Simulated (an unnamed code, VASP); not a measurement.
# Cross-check of HfW2 (HfW2 in the C11b ordering) between VASP and the unnamed code

Wanted: the spread between two codes on one cell, functional and k mesh. The cell is generated by rule, not measured, and may not be a known phase. The cell is taken from a series of runs on this material, whose earlier steps may have relaxed, scaled, displaced or heated it; both programs get it as it stands.

Main program and level: unnamed code; plane waves, with VASP 6.6.1 beside it; PBEsol.

The structure was built from a prototype and need not be the compound's stable phase.

### Step 1. Set-up

The structure is tetragonal, space group I4/mmm (No. 139). Conventional cell: a = 3.202 Å, b = 3.202 Å, c = 10.010 Å, α = 90.00°, β = 90.00°, γ = 90.00°. Hf has 10 W at 2.88 to 3.22 Å and 4 Hf at 3.20 Å nearest. W has 8 W at 2.68 to 3.20 Å and 5 Hf at 2.88 to 3.22 Å nearest. Farther neighbours are not listed.

### Step 2. VASP: relaxation of cell and atoms, PBEsol, pair 1

The relaxed volume is the usual yardstick between codes: in a stiff, nearly cubic crystal its relative difference is about their pressure difference at one cell divided by the bulk modulus.

Lines of VASP's logs that name or quote its potential files are left out.

Input file INCAR:

```
SYSTEM = HfW2
PREC = Accurate
ENCUT = 600
EDIFF = 1E-07
NELM = 120
ISMEAR = 0
SIGMA = 0.1
LREAL = .FALSE.
ALGO = Normal
GGA = PS
NBANDS = 17
LASPH = .TRUE.
LORBIT = 11
LWAVE = .FALSE.
LCHARG = .FALSE.
ISIF = 3
IBRION = 2
NSW = 80
EDIFFG = -0.005
GGA_COMPAT = .FALSE.
NELMIN = 4
KPAR = 2
```

Input file POSCAR:

```
HfW2
1.0
    3.2022020000      0.0000000000      0.0000000000
    0.0000000000      3.2022020000      0.0000000000
    1.6011010000      1.6011010000      5.0051300000
Hf W
1 2
Direct
    0.0000000000      0.0000000000      0.0000000000
    0.6783174463      0.6783174463      0.6433651074
    0.3216826536      0.3216826536      0.3566346928
```

Input file KPOINTS:

```
Automatic mesh
0
Gamma
10 10 10
0 0 0
```

The projector-augmented-wave data sets are Hf_pv and W (PBE family, release 64).

On the command line:

```sh
mpirun -np 2 vasp_std
```

Numbers of over 12 decimals in the logs are rounded to 6 here.

Output:

```text
[banner, memory and clock lines left out]
running    2 mpi-ranks, on    1 nodes
 distrk:  each k-point on    1 cores,    2 groups
 distr:  one band on    1 cores,    1 groups

 POSCAR found type information on POSCAR HfW
 POSCAR found :  2 types and       3 ions
|                                                                             |
|               ----> ADVICE to this user running VASP <----                  |
|                                                                             |
|     You enforced a specific xc type in the INCAR file but a different       |
|     [... a line on the potential file left out ...]
|     I HOPE YOU KNOW WHAT YOU ARE DOING!                                     |
|                                                                             |

 LDA part: xc-table for (Slater+PW92), standard interpolation
 POSCAR, INCAR and KPOINTS ok, starting setup
 FFT: planning ... GRIDC
 FFT: planning ... GRID_SOFT
 FFT: planning ... GRID
 WAVECAR not read
 entering main loop
       N       E                     dE             d eps       ncg     rms          rms(c)
DAV:   1     0.775480791973E+02    0.77548E+02   -0.11931E+04  3468   0.134E+03
DAV:   2    -0.346432714676E+02   -0.11219E+03   -0.10868E+03  4406   0.322E+02
DAV:   3    -0.397702802034E+02   -0.51270E+01   -0.49040E+01  4998   0.476E+01
DAV:   4    -0.398541311103E+02   -0.83851E-01   -0.83480E-01  4170   0.679E+00
DAV:   5    -0.398561069566E+02   -0.19758E-02   -0.19737E-02  5222   0.865E-01    0.687E+01
DAV:   6    -0.387110938307E+02    0.11450E+01   -0.14419E+00  4745   0.678E+00    0.357E+01
DAV:   7    -0.383607264464E+02    0.35037E+00   -0.18236E+00  4297   0.721E+00    0.102E+01
DAV:   8    -0.382874995766E+02    0.73227E-01   -0.36172E-01  4686   0.339E+00    0.320E+00
DAV:   9    -0.382832239095E+02    0.42757E-02   -0.43875E-02  3944   0.136E+00    0.225E+00
DAV:  10    -0.382823102409E+02    0.91367E-03   -0.45184E-03  4592   0.405E-01    0.281E-01
DAV:  11    -0.382823032213E+02    0.70197E-05   -0.13546E-04  4665   0.777E-02    0.173E-01
DAV:  12    -0.382822996388E+02    0.35825E-05   -0.60511E-05  5058   0.439E-02    0.288E-02
DAV:  13    -0.382822980527E+02    0.15861E-05   -0.68580E-06  4868   0.138E-02    0.190E-02
DAV:  14    -0.382822979279E+02    0.12479E-06   -0.24362E-06  5051   0.831E-03    0.364E-03
DAV:  15    -0.382822978736E+02    0.54307E-07   -0.58554E-08  2255   0.176E-03
   1 F= -.38282298E+02 E0= -.38274569E+02  d E =-.382823E+02
[...]
2 F= -.38269469E+02 E0= -.38262528E+02  d E =0.128287E-01
[...]
3 F= -.38284482E+02 E0= -.38276947E+02  d E =-.218449E-02
[...]
4 F= -.38284636E+02 E0= -.38276998E+02  d E =-.153507E-03
[...]
5 F= -.38284636E+02 E0= -.38276999E+02  d E =-.153588E-03
 curvature:  -0.43 expect dE=-0.381E-05 dE for cont linesearch -0.319E-09
 trial: gam= 0.02789 g(F)=  0.579E-05 g(S)=  0.313E-05 ort =-0.530E-06 (trialstep = 0.852E+00)
 search vector abs. value=  0.918E-05
 bond charge predicted
       N       E                     dE             d eps       ncg     rms          rms(c)
DAV:   1    -0.382846439153E+02   -0.79618E-05   -0.74608E-04  3474   0.169E-01    0.446E-02
DAV:   2    -0.382846415798E+02    0.23355E-05   -0.17849E-05  5042   0.268E-02    0.757E-03
DAV:   3    -0.382846406761E+02    0.90367E-06   -0.35609E-06  4603   0.931E-03    0.753E-03
DAV:   4    -0.382846403675E+02    0.30867E-06   -0.84986E-07  4614   0.568E-03    0.322E-03
DAV:   5    -0.382846403445E+02    0.22979E-07   -0.74466E-08  1969   0.183E-03
   6 F= -.38284640E+02 E0= -.38277016E+02  d E =-.439315E-05
 trial-energy change:   -0.000004  1 .order   -0.000004   -0.000008   -0.000001
 step:   0.9895(harm=  0.9895)  dis= 0.00033  next Energy=   -38.284640 (dE=-0.440E-05)
 reached required accuracy - stopping structural energy minimisation
```

OUTCAR, selected parts (step 2):

```text
ion  position               nearest neighbor table
   1  0.000  0.000  0.000-   3 2.88   3 2.88   3 2.88   3 2.88   2 2.88   2 2.88   2 2.88   2 2.88
                             2 3.22   3 3.22
   2  0.678  0.678  0.643-   3 2.68   3 2.68   3 2.68   3 2.68   1 2.88   1 2.88   1 2.88   1 2.88
                             1 3.22
   3  0.322  0.322  0.357-   2 2.68   2 2.68   2 2.68   2 2.68   1 2.88   1 2.88   1 2.88   1 2.88
                             1 3.22

  LATTYP: Found a body centered tetragonal cell.
 ALAT       =     3.2022020000
 C/A-ratio  =     3.1260551333

 Subroutine GETGRP returns: Found 16 space group operations
 (whereof 16 operations were pure point group operations)

The static configuration has the point symmetry D_4h.

 Found    102 irreducible k-points:

   k-points           NKPTS =    102   k-points in BZ     NKDIM =    102   number of bands    NBANDS=     17

   dimension x,y,z NGX =    28 NGY =   28 NGZ =   48
   dimension x,y,z NGXF=    56 NGYF=   56 NGZF=   96

   ENCUT  =  600.0 eV  44.10 Ry    6.64 a.u.   6.40  6.40 10.97*2*pi/ulx,y,z

   NELECT =      22.0000    total number of electrons

 k-points in reciprocal lattice and weights: Automatic mesh
   0.00000000  0.00000000  0.00000000       0.001
   0.10000000  0.00000000 -0.00000000       0.008
   0.20000000  0.00000000 -0.00000000       0.008
   0.30000000  0.00000000 -0.00000000       0.008
   0.40000000  0.00000000 -0.00000000       0.008
   0.50000000  0.00000000 -0.00000000       0.004
   0.10000000  0.10000000 -0.00000000       0.008
   0.20000000  0.10000000 -0.00000000       0.016
   0.30000000  0.10000000 -0.00000000       0.016
[...]
-0.10000000 -0.10000000  0.40000000       0.004
   0.00000000  0.00000000  0.50000000       0.001

 average (electrostatic) potential at core
       1 -34.5749       2 -38.1733       3 -38.1733

 E-fermi :   6.2527

 k-point     1 :       0.0000    0.0000    0.0000
  band No.  band energies     occupation
    ...
      7       3.0150      2.00000
      8       4.1944      2.00000
      9       6.1906      1.62054
     10       6.1906      1.62054
     11       6.1986      1.55586
     12       8.1131      0.00000
     13       8.1131      0.00000
     14       9.4430      0.00000
     15       9.6967      0.00000
     16       9.7552      0.00000
    ...

 k-point     2 :       0.1000    0.0000   -0.0000
  band No.  band energies     occupation
    ...
      7       3.0614      2.00000
      8       4.2943      2.00000
      9       5.9875      1.99982
     10       6.1879      1.64121
     11       6.2022      1.52541
     12       7.8934      0.00000
     13       7.9101      0.00000
     14       8.4357      0.00000
     15       8.8511      0.00000
     16       9.5599      0.00000
    ...

 k-point     3 :       0.2000    0.0000   -0.0000
  band No.  band energies     occupation
    ...
      7       3.3822      2.00000
      8       4.7849      2.00000
      9       5.4676      2.00000
     10       5.9313      1.99999
     11       6.1859      1.65568
     12       7.6715      0.00000
     13       7.7434      0.00000
     14       7.9300      0.00000
     15       8.1639      0.00000
     16       8.8454      0.00000
    ...

  Total        0.0030097      0.0030097      0.0007929      0.0000000      0.0000000      0.0000000
  in kB        0.0945670      0.0945670      0.0249142      0.0000000      0.0000000      0.0000000
  external PRESSURE =       0.0713494 kB  Pullay stress =       0.0000000 kB

  energy-cutoff  :      600.00
  volume of cell :       50.99
      direct lattice vectors                 reciprocal lattice vectors
     3.198995318  0.000000000 -0.000000000     0.312598144  0.000000000 -0.100346045
    -0.000000000  3.198995318  0.000000000    -0.000000000  0.312598144 -0.100346045
     1.599497659  1.599497659  4.982757415     0.000000000 -0.000000000  0.200692090

 POSITION                                       TOTAL-FORCE (eV/Angst)
 -----------------------------------------------------------------------------------
      1.59950      1.59950      4.98276         0.000000      0.000000      0.000000
      3.19900      3.19900      3.20306         0.000000      0.000000      0.001743
      1.59950      1.59950      1.77969        -0.000000     -0.000000     -0.001743
 -----------------------------------------------------------------------------------
    total drift:                               -0.000000     -0.000000     -0.000015

  FREE ENERGIE OF THE ION-ELECTRON SYSTEM (eV)
  ---------------------------------------------------
  free  energy   TOTEN  =       -38.2846403445 eV

  energy  without entropy=      -38.2693911323  energy(sigma->0) =      -38.27701574

 reached required accuracy - stopping structural energy minimisation

 total charge
# of ion       s       p       d       tot
------------------------------------------
    1        0.398   6.550   1.731   8.679
    2        0.680   0.598   4.285   5.563
    3        0.680   0.598   4.285   5.563
--------------------------------------------------
tot          1.758   7.746  10.300  19.804

[... 3 further parts left out ...]
```

CONTCAR:

```
HfW2
   1.00000000000000
     3.1989953180352830    0.0000000000000000   -0.0000000000000000
    -0.0000000000000000    3.1989953180352830    0.0000000000000000
     1.5994976590176415    1.5994976590176415    4.9827574154411138
  Hf              W
     1     2
Direct
     0.0000000000000000    0.0000000000000000    1.0000000000000000
     0.6785851979949475    0.6785851979949475    0.6428296040101049
     0.3214149019050518    0.3214149019050518    0.3571701961898964
```

Harder data sets than Hf_pv exist (the GW ones), and pressures, volumes and forces can shift noticeably with them.

### Step 3. The unnamed code: relaxation of cell and atoms, PBEsol, pair 1

The unnamed code runs on its default PAW (the set named soft_2) files.

The same cell, functional, mesh and smearing now go to the unnamed code, which takes its cutoff from its data sets.

Input file input.yaml:

```yaml
crystal:
  lattice:
    - [3.2022021252, 0.0, 0.0]
    - [0.0, 3.2022021252, 0.0]
    - [1.6011010626, 1.6011010626, 5.0051297155]
  atoms:
    - { symbol: Hf, position: [0.0, 0.0, 0.0] }
    - { symbol: W, position: [0.6783173922, 0.6783173922, 0.6433652156] }
    - { symbol: W, position: [0.3216826078, 0.3216826078, 0.3566347844] }
kpoints:
  mp_grid: { grid: [10, 10, 10] }
hamiltonian:
  xc: pbesol
scf:
  occupations: { method: gaussian, width: 0.1 }
output:
  forces: true
  stress: true
  eigenvalues: true
relax:
  adjacent_minimum: "off"
  f_tol: 0.005
  max_steps: 80
  cell: { stress_tol: 0.05 }
```

On the command line:

```sh
dft run input.yaml --threads 4 --pin off --max-ram 8192MiB --backend cpu --events-out ev --progress --plain --runs-dir out
```

Output:

```text
Engine: dft, aarch64-unknown-linux-gnu
Pseudopotentials: kind: paw
Pseudopotential: Hf, paw, valence charge 26, recommended cutoff 420 eV (normal), Hf.paw
Pseudopotential: W, paw, valence charge 14, recommended cutoff 420 eV (normal), W.paw
Functional definition: PBEsol
  exchange = pbesol_x
  correlation = pbesol_c
Crystal: 3 atoms, lattice volume = 51.323 Å³
Basis set: ecut = 420 eV, 1005 PW (Γ), exchange–correlation on 48×48×80 points (8 copies of the dense FFT grid, shifted against one another)
Bands: 33, of which v1, the nominal top of the filled ones, is band 27 counted from 1 (26 counted from 0)
Symmetry: 16 space group operations
Space group: I4/mmm (ITA 139), of the structure as read, at distance tolerance 3.7e-5 Å
k-points: 102 of 1000
Non-local potential: Hf, projectors of the file, l = 0: 3, l = 1: 2, l = 2: 2, l = 3: 3
Non-local potential: W, projectors of the file, l = 0: 3, l = 1: 2, l = 2: 2, l = 3: 1
PAW form: soft (Blöchl's): semilocal exchange-correlation on the pseudo side does not see the compensation charge
PAW frozen core: Hf, regenerated for the run's functional, and the local potential with it (the file was generated under x = pbe(κ = 0.804, μ = 0.219515), c = pbe(β = 0.066725))
PAW frozen core: W, regenerated for the run's functional, and the local potential with it (the file was generated under x = pbe(κ = 0.804, μ = 0.219515), c = pbe(β = 0.066725))
PAW one-centre angular grid: Hf, 590 points (default); XC on 64 Gauss nodes
PAW one-centre angular grid: W, 590 points (default); XC on 64 Gauss nodes
Initial density: superposition of atomic densities (neutral atoms: chi_scale 0, normalization atom), corrected by the library's trained network
Initial wavefunctions: pseudopotential atomic-orbital guess
Functional: x = pbesol(κ = 0.804, μ = 0.123457), c = pbesol(β = 0.046)
SCF iter   1: F=—  HF=-36111.206144 eV  |F-HF|=—  |Δ(HF+E_count)|=         —  Δρ=1.29e-2  dr2=3.31e-1  ethr=1.77e-3  ⟨swp⟩=5.0  Hψ=13229  notcnv=0
preconditioner: auto → Kerker (q_TF=auto, 2.752 Å⁻¹)  [metal: Δε(μ)=0.014 eV  Ē_g=12.958 eV  σ=0.100 eV  W_gap=0.08  n_scr=20 (ndim 8)  ℏωp=31.1 eV  f_vac=0.000  D(μ)=2.64/eV (n_scr^D=32)]
SCF iter   2: F=—  HF=-36111.172978 eV  |F-HF|=—  |Δ(HF+E_count)|=   3.32e-2  Δρ=7.62e-3  dr2=1.18e-1  ethr=6.13e-4  ⟨swp⟩=1.0  Hψ=4182  notcnv=0
SCF iter   3: F=—  HF=-36111.155670 eV  |F-HF|=—  |Δ(HF+E_count)|=   1.73e-2  Δρ=1.60e-3  dr2=1.19e-3  ethr=2.19e-4  ⟨swp⟩=2.1  Hψ=4396  notcnv=0
SCF iter   4: F=—  HF=-36111.153739 eV  |F-HF|=—  |Δ(HF+E_count)|=   1.93e-3  Δρ=1.07e-3  dr2=7.99e-4  ethr=2.20e-6  ⟨swp⟩=2.6  Hψ=5954  notcnv=0
SCF iter   5: F=—  HF=-36111.153556 eV  |F-HF|=—  |Δ(HF+E_count)|=   1.83e-4  Δρ=2.89e-4  dr2=1.30e-4  ethr=1.48e-6  ⟨swp⟩=2.2  Hψ=4881  notcnv=0
SCF iter   6: F=—  HF=-36111.153530 eV  |F-HF|=—  |Δ(HF+E_count)|=   2.66e-5  Δρ=5.18e-5  dr2=1.81e-6  ethr=2.42e-7  ⟨swp⟩=2.0  Hψ=3934  notcnv=0
SCF iter   7: F=—  HF=-36111.153534 eV  |F-HF|=—  |Δ(HF+E_count)|=   3.74e-6  Δρ=1.05e-5  dr2=5.70e-8  ethr=1.85e-10  ⟨swp⟩=7.4  Hψ=16837  notcnv=0
SCF iter   8: F=-36111.153533 eV  HF=-36111.153533 eV  |F-HF|=2.15e-9  |Δ(HF+E_count)|=   1.03e-7  Δρ=2.49e-6  dr2=1.42e-9  ethr=1.06e-10  ⟨swp⟩=4.8  Hψ=11028  notcnv=0
SCF 1 converged in 8 iterations: F = -36111.153533 eV  dr2 = 1.42e-9
  greatest PAW one-centre occupation: 1.000 electrons in one spin orbital (limit 2), on the W atom at site 2 (counted from 0), in its partial waves of l = 0
relax step   1: F+E_penalty+E_count = -36111.15353341 eV  Δ(F+E_penalty+E_count) = +0.000e0 eV  max|allowed force component| = 9.018e-3 eV/Å  Δτ_max = 0.0000 Å  P = +0.101 GPa  Ω = 51.323 Å³  (8 SCF iters, dr2 threshold 1.00e-7 eV, accepted)
[...]
relax step   2: F+E_penalty+E_count = -36111.15258071 eV  Δ(F+E_penalty+E_count) = +9.527e-4 eV  max|allowed force component| = 2.298e-2 eV/Å  Δτ_max = 0.0005 Å  P = -0.167 GPa  Ω = 51.387 Å³  energy of the carried Pulay correction = -2.318e-5 eV  (6 SCF iters, dr2 threshold 3.00e-7 eV, rejected (line search))
[...]
relax step   3: F+E_penalty+E_count = -36111.15396548 eV  Δ(F+E_penalty+E_count) = -4.321e-4 eV  max|allowed force component| = 2.740e-3 eV/Å  Δτ_max = 0.0006 Å  P = -0.009 GPa  Ω = 51.343 Å³  energy of the carried Pulay correction = -7.261e-6 eV  (8 SCF iters, accepted)
[...]
relax step   4: F+E_penalty+E_count = -36111.15397480 eV  Δ(F+E_penalty+E_count) = -9.325e-6 eV  max|allowed force component| = 2.741e-3 eV/Å  Δτ_max = 0.0000 Å  P = -0.009 GPa  Ω = 51.343 Å³  stress off target by 1.03e-2 GPa  SCF on the basis re-selected at this cell (its energy is not comparable with the rows above)  (8 SCF iters)
basis re-selected at this cell: Δ(F+E_penalty+E_count) = -9.325e-6 eV, ΔP = -0.000 GPa vs the last step (what re-selecting the basis moved, of the pressure what is left beyond the Pulay correction that the steps carried, after the strain that the cell walked since its last selection, with what the two solves' SCF thresholds leave and, on support functions, any second-order correction that the steps lacked; it is no m [...]
SCF converged after 8 iterations
Free energy (F): -36111.153975 eV
Harris-Foulkes:  -36111.153975 eV  (|F-HF|=1.46e-11)
Internal energy: -36111.138708 eV  (E = F + TS)
E sigma→0 (E₀):  -36111.146342 eV
Entropy (-TS):   -0.015266 eV (-5.089 meV/atom)
Fermi energy:    21.855002 eV
--- Per-component energies (eV) ---
  E_band       = -49.455435
  E_kinetic    = 1329.116643
  E_local      = -6349.258274  (includes V_loc(G=0)·N_el)
  E_nonlocal   = -1229.256415
  E_hartree    = 2891.735318
  E_xc         = -829.368715
  E_vxc        = -744.899000  (∫ρ·V_xc dr)
  E_paw        = -23681.279947  (= ΣΔE_a)
  E_vpaw       = 1161.371096  (= ΣTr[D̂ρ^β])
  E_aug_tail   = -0.000118  (compensation charges beyond the density's cutoff)
  E_ewald      = -8244.521875
  E_core_change = 1.694676  (= ΣΔE_core)
  E_smearing   = -0.015266  (= −TS)
  E_closure    = 0.000000  (closes the sum)
  Σ components = -36111.153975   (vs F -36111.153975, Δ=0.00e0)
--- Forces (eV/Å), atoms counted from 1 ---
  atom   1  Hf    -0.00000000    -0.00000000     0.00000000
  atom   2  W     -0.00000000    -0.00000000     0.00274124
  atom   3  W      0.00000000     0.00000000    -0.00274124
  max |Σ_I F_I| component: 8.67e-19 eV/Å
--- Stress (GPa, compression-positive) ---
       -0.008871      -0.000000      -0.000000
       -0.000000      -0.008871       0.000000
       -0.000000       0.000000      -0.010346
  P = ⅓ Tr σ = -0.0094 GPa (-0.094 kbar)
--- Band table (eV; the first three rows and the last of 102) ---
  k-point 0: bands = [... 23 lower, 19.7973, 21.7962, 21.7962, 21.8111, 23.7173, 23.7173, 25.0742, 25.2854, ... 2 higher]
  k-point 1: bands = [... 23 lower, 19.9727, 21.7919, 21.7919, 21.8353, 23.4948, 23.4948, 25.0428, 25.1248, ... 2 higher]
  k-point 2: bands = [... 23 lower, 20.4205, 21.7830, 21.7830, 21.9023, 23.1020, 23.1020, 24.6811, 25.0349, ... 2 higher]
  k-point 101: bands = [... 23 lower, 20.1322, 20.1396, 20.4797, 22.6029, 23.1353, 24.9348, 25.3273, 25.6366, ... 2 higher]
--- Relaxed structure (3 steps of the walk, 2 accepted, 1 SCFs on fresh bases) ---
  F+E_penalty+E_count = -36111.15397480 eV   max|allowed force component| = 2.741e-3 eV/Å   (the final SCF, on the basis selected at the relaxed cell)
  cell:  # Å, volume = 51.3431 Å³
    - [3.207663, 0, 0]
    - [0, 3.207663, 0]
    - [1.603831, 1.603831, 4.990048]
  atoms:
    - { symbol: Hf, position: [0, 0, 0.0] }
    - { symbol: W, position: [0.678259, 0.678259, 0.643482] }
    - { symbol: W, position: [0.321741, 0.321741, 0.356518] }
```

The job ended after 12 s (4 threads of Arm Neoverse V1, shared host; peak memory 0.48 GiB).

### Step 4. Comparison

Known differences besides the potentials themselves: the data sets hold 54 valence electrons in the unnamed code (on its default PAW (the set named soft_2) files) and 22 in VASP; the cutoff is 420 eV in the unnamed code and 600 eV in VASP; the unnamed code makes its cores anew for this functional, VASP keeps those of its PBE data sets; the unnamed code adds a Pulay correction to the stress that steers its cell, VASP none. Total energies have different zeros and are not compared.

Both answers:

```csv
quantity,unnamed code,VASP,difference
volume (Å³),51.34,50.99,+0.69 %
"edge a after relaxation, in the typed setting (Å)",3.208,3.199,+0.27 %
"edge c after relaxation, in the typed setting (Å)",5.481,5.472,+0.17 %
```

(Continued in part 2 of 2.)

[Lines on the potential files, build, host, timing and source positions are cut from VASP's logs without a mark.]

[Logs are printed without paths, hosts, clocks, repeated set-up lines and the standing remarks that a program may print on its own settings, such as how far it seeks lower states.]

[Hosts, paths, dates, database ids (printed as entryN), source tags and the programs' standing remarks are cut or masked in the printed files.]

[VASP runs that did not converge can be left out without a line of their own.]
